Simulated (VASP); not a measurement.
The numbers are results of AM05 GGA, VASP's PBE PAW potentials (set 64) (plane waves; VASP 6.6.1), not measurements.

VASP input:

**KPOINTS**
```
Automatic mesh
0
Gamma
12 12 7
0 0 0
```

POSCAR:
```
Er
1
    1.7841309398    -3.0902050034     0.0000000000
    1.7841309398     3.0902050034     0.0000000000
    0.0000000000     0.0000000000     5.4957740252
Er
2
Direct
  0.3333330000   0.6666670000   0.2500000000
  0.6666670000   0.3333330000   0.7500000000
```

INCAR:
```
ISIF = 4
NSW = 30   # most ionic steps
SIGMA = 0.1
EDIFFG = -0.01   # ionic stop
LREAL = .FALSE.
LASPH = .TRUE.   # aspherical one-centre terms
EDIFF = 1E-7   # SCF stop (eV)
NELM = 100
LMAXMIX = 6   # l cut-off of mixed one-centre charges
GGA = AM   # AM05
IBRION = 2
ENCUT = 520   # plane-wave cut-off (eV)
SYSTEM = Er
ISMEAR = 1
ALGO = Normal   # blocked Davidson
LWAVE = .FALSE.
LCHARG = .FALSE.
PREC = Accurate
```

POTCAR, in this order: Er_3 (PBE.64 set). Program: vasp_std.

The resulting files:

### OUTCAR
```
 ion  position               nearest neighbor table
   1  0.333  0.667  0.250-   2 3.43   2 3.43   2 3.43   2 3.43   2 3.43   2 3.43
   2  0.667  0.333  0.750-   1 3.43   1 3.43   1 3.43   1 3.43   1 3.43   1 3.43
  LATTYP: Found a hexagonal cell.
 ALAT       =     3.5682615057
 C/A-ratio  =     1.5401825276
 Subroutine PRICEL returns:
 Original cell was already a primitive cell.
 Subroutine GETGRP returns: Found 24 space group operations
The static configuration has the point symmetry D_3d.
 The point group associated with its full space group is D_6h.
The dynamic configuration has the point symmetry D_3d.
 Subroutine INISYM returns: Found 24 space group operations
 Subroutine IBZKPT returns following result:
 Found     76 irreducible k-points:

 Following reciprocal coordinates:
            Coordinates               Weight
  0.000000  0.000000  0.000000      1.000000
  0.083333  0.000000  0.000000      6.000000
  0.166667  0.000000  0.000000      6.000000
  0.250000 -0.000000  0.000000      6.000000
  0.333333 -0.000000  0.000000      6.000000
  0.416667 -0.000000  0.000000      6.000000
  0.500000 -0.000000  0.000000      3.000000
...
```

OSZICAR:
```
       N       E                     dE             d eps       ncg     rms          rms(c)
DAV:   1     0.508886089988E+02    0.50889E+02   -0.86415E+03  3229   0.137E+03
DAV:   2    -0.684474918678E+01   -0.57733E+02   -0.56512E+02  3324   0.569E+02
DAV:   3    -0.931487472541E+01   -0.24701E+01   -0.23584E+01  3632   0.602E+01
DAV:   4    -0.941075197708E+01   -0.95877E-01   -0.92296E-01  3554   0.980E+00
DAV:   5    -0.941417539764E+01   -0.34234E-02   -0.34097E-02  3407   0.186E+00    0.252E+01
DAV:   6    -0.939924894127E+01    0.14926E-01   -0.34319E-02  3314   0.340E+00    0.150E+01
DAV:   7    -0.940147549516E+01   -0.22266E-02   -0.61444E-02  3261   0.447E+00    0.343E-01
DAV:   8    -0.940110355240E+01    0.37194E-03   -0.37665E-03  3224   0.974E-01    0.695E-02
DAV:   9    -0.940109982546E+01    0.37269E-05   -0.22166E-04  3332   0.204E-01    0.309E-02
DAV:  10    -0.940109606266E+01    0.37628E-05   -0.20611E-05  3355   0.600E-02    0.320E-02
DAV:  11    -0.940109625899E+01   -0.19633E-06   -0.12319E-06  3305   0.154E-02    0.473E-03
DAV:  12    -0.940109631968E+01   -0.60688E-07   -0.92142E-08  1891   0.577E-03
   1 F= -.94010963E+01 E0= -.94000616E+01  d E =-.940110E+01
       N       E                     dE             d eps       ncg     rms          rms(c)
DAV:   1    -0.940303437277E+01   -0.19381E-02   -0.67969E-02  3059   0.325E+00    0.181E-01
DAV:   2    -0.940214803160E+01    0.88634E-03   -0.17653E-03  3324   0.620E-01    0.107E-01
DAV:   3    -0.940173279980E+01    0.41523E-03   -0.46391E-04  3738   0.248E-01    0.632E-02
DAV:   4    -0.940172683780E+01    0.59620E-05   -0.70155E-05  3331   0.761E-02    0.237E-02
DAV:   5    -0.940172617333E+01    0.66447E-06   -0.24764E-06  3303   0.230E-02    0.361E-03
DAV:   6    -0.940172606932E+01    0.10400E-06   -0.17161E-07  2149   0.631E-03    0.119E-03
DAV:   7    -0.940172605717E+01    0.12150E-07   -0.31834E-08  1588   0.702E-03
   2 F= -.94017261E+01 E0= -.94007949E+01  d E =-.629737E-03
       N       E                     dE             d eps       ncg     rms          rms(c)
DAV:   1    -0.940269505310E+01   -0.96898E-03   -0.42227E-02  3029   0.256E+00    0.143E-01
DAV:   2    -0.940214028310E+01    0.55477E-03   -0.10994E-03  3311   0.485E-01    0.843E-02
DAV:   3    -0.940187949534E+01    0.26079E-03   -0.29319E-04  3768   0.197E-01    0.498E-02
DAV:   4    -0.940187586897E+01    0.36264E-05   -0.44026E-05  3347   0.595E-02    0.187E-02
DAV:   5    -0.940187540405E+01    0.46492E-06   -0.15139E-06  3073   0.178E-02    0.311E-03
DAV:   6    -0.940187532261E+01    0.81440E-07   -0.14481E-07  2122   0.562E-03
   3 F= -.94018753E+01 E0= -.94010520E+01  d E =-.779003E-03
```

File OUTCAR:
```
------------------------ aborting loop because EDIFF is reached ----------------------------------------
  FORCE on cell =-STRESS in cart. coord.  units (eV):
  Direction    XX          YY          ZZ          XY          YZ          ZX
  --------------------------------------------------------------------------------------
  Total       -0.4144188     -0.4144187     -0.4160683      0.0000000     -0.0000000     -0.0000000
  in kB      -10.9566333    -10.9566304    -11.0002438      0.0000000     -0.0000000     -0.0000000
  external PRESSURE =     -10.9711692 kB  Pullay stress =       0.0000000 kB
  volume of cell :       60.60
      direct lattice vectors                 reciprocal lattice vectors
     1.778168207 -3.079877268  0.000000000     0.281188246 -0.162344131  0.000000000
     1.778168207  3.079877268  0.000000000     0.281188246  0.162344131 -0.000000000
     0.000000000  0.000000000  5.532693754    -0.000000000 -0.000000000  0.180743783
 POSITION                                       TOTAL-FORCE (eV/Angst)
 -----------------------------------------------------------------------------------
      1.77817      1.02663      1.38317         0.000000      0.000000      0.000000
      1.77817     -1.02663      4.14952        -0.000000     -0.000000      0.000000
 -----------------------------------------------------------------------------------
    total drift:                               -0.000002      0.000087     -0.000012
  FREE ENERGIE OF THE ION-ELECTRON SYSTEM (eV)
  ---------------------------------------------------
  free  energy   TOTEN  =        -9.4018753226 eV

  energy  without entropy=       -9.3994052700  energy(sigma->0) =       -9.40105197

 reached required accuracy - stopping structural energy minimisation
```
(Selected blocks of OUTCAR.)

CONTCAR:
```
Er
   1.00000000000000
     1.7781682074644602   -3.0798772675229062    0.0000000000000000
     1.7781682074644602    3.0798772675229062    0.0000000000000000
     0.0000000000000000    0.0000000000000000    5.5326937542623487
  Er
     2
Direct
     0.3333330000000032    0.6666669999999968    0.2500000000000000
     0.6666669999999968    0.3333330000000032    0.7500000000000000
```

File OUTCAR:
```
 val. band max:        2.9232429835   @ k =   0.3333  -0.0000   0.4286

 cond. band min:       2.9332558424   @ k =   0.4167   0.0833   0.4286


 Fermi energy:         2.9316269715

 k-point     1 :       0.0000    0.0000    0.0000
  band No.  band energies     occupation
      1     -22.0544      2.00000
      2     -21.5307      2.00000
      3     -21.5307      2.00000
      4     -21.4256      2.00000
      5     -21.4256      2.00000
      6     -21.3772      2.00000
      7      -2.5891      2.00000
      8       0.6685      2.00000
      9       4.0229     -0.00000
     10       4.8910     -0.00000
     11       4.8910     -0.00000
     12       5.3434      0.00000
     13       5.6295      0.00000

 k-point     2 :       0.0833    0.0000    0.0000
  band No.  band energies     occupation
      1     -22.0407      2.00000
      2     -21.5577      2.00000
      3     -21.5401      2.00000
      4     -21.4544      2.00000
      5     -21.4289      2.00000
      6     -21.3841      2.00000
      7      -2.4224      2.00000
      8       0.8321      2.00000
      9       3.8485     -0.00000
     10       4.4816     -0.00000
     11       5.0495      0.00000
     12       5.4170      0.00000
     13       5.6659      0.00000

 k-point     3 :       0.1667    0.0000    0.0000
  band No.  band energies     occupation
      1     -22.0014      2.00000
      2     -21.6315      2.00000
      3     -21.5650      2.00000
      4     -21.5311      2.00000
      5     -21.4389      2.00000
      6     -21.4045      2.00000
      7      -1.9439      2.00000
      8       1.2732      2.00000
      9       3.4106     -0.00000
     10       3.8505     -0.00000
     11       4.9576      0.00000
     12       5.4538      0.00000
     13       5.5275      0.00000

 k-point     4 :       0.2500   -0.0000    0.0000
  band No.  band energies     occupation
      1     -21.9419      2.00000
      2     -21.7330      2.00000
      3     -21.6315      2.00000
...
```

The 4f electrons are frozen in the core of the lanthanide potential, so 4f levels and their magnetism are missing. Er is a metal: bands cross the Fermi level, and the band edges printed above don't mark a gap.

The solid is elemental Er in the hcp structure. This cell is one point of a volume scan, at 1.03 of the reference volume. Symmetry was kept, so distortions that lower it aren't found.
